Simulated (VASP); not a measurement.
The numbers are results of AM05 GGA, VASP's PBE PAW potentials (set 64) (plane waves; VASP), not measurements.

A VASP calculation is set up with these files.

**POSCAR**
```
KCl
1
    0.0000000000     3.2384234312     3.2384234312
    3.2384234312     0.0000000000     3.2384234312
    3.2384234312     3.2384234312     0.0000000000
K Cl
1 1
Direct
  0.0000000000   0.0000000000   0.0000000000
  0.5000000000   0.5000000000   0.5000000000
```

INCAR:
```
# general
SYSTEM=KCl
PREC  =Accurate
ENCUT =520   # plane-wave cut-off (eV)
LREAL =.FALSE.   # projection in real space or not
LASPH =.TRUE.

# electronic loop
EDIFF =1E-7
NELM  =100   # most electronic steps
ALGO  =Normal

# smearing
ISMEAR=0   # Gaussian
SIGMA =0.05

# functional
GGA   =AM   # AM05

# ions
ISIF  =2

# output
LWAVE =.FALSE.
LCHARG=.FALSE.
```

**KPOINTS**
```
Automatic mesh
0
Gamma
7 7 7
0 0 0
```

POTCAR, in this order: K_sv Cl (PBE.64 set). Program: vasp_std.

### Question
What does the run give for the energy per atom (σ→0), band gap (on the k-mesh)?

### Answer

The energy per atom (σ→0) is -3.351 eV/atom and the band gap (on the k-mesh) is 4.98 eV.

File OSZICAR:
```
...
DAV:   9    -0.670166923916E+01   -0.16039E-02   -0.22064E-03   636   0.331E-01    0.112E-01
DAV:  10    -0.670276973876E+01   -0.11005E-02   -0.11553E-03   548   0.264E-01    0.210E-02
DAV:  11    -0.670281601470E+01   -0.46276E-04   -0.53273E-05   664   0.552E-02    0.110E-02
DAV:  12    -0.670282853319E+01   -0.12518E-04   -0.20028E-05   560   0.309E-02    0.474E-03
DAV:  13    -0.670283007295E+01   -0.15398E-05   -0.37114E-06   592   0.150E-02    0.197E-03
DAV:  14    -0.670283020024E+01   -0.12729E-06   -0.18075E-07   596   0.345E-03    0.738E-04
DAV:  15    -0.670283025645E+01   -0.56210E-07   -0.35113E-08   440   0.130E-03
   1 F= -.67028303E+01 E0= -.67028303E+01  d E =-.346265E-17
```

The compound is KCl in the rock salt structure. This cell is one point of a volume scan, at 1.06 of the reference volume.
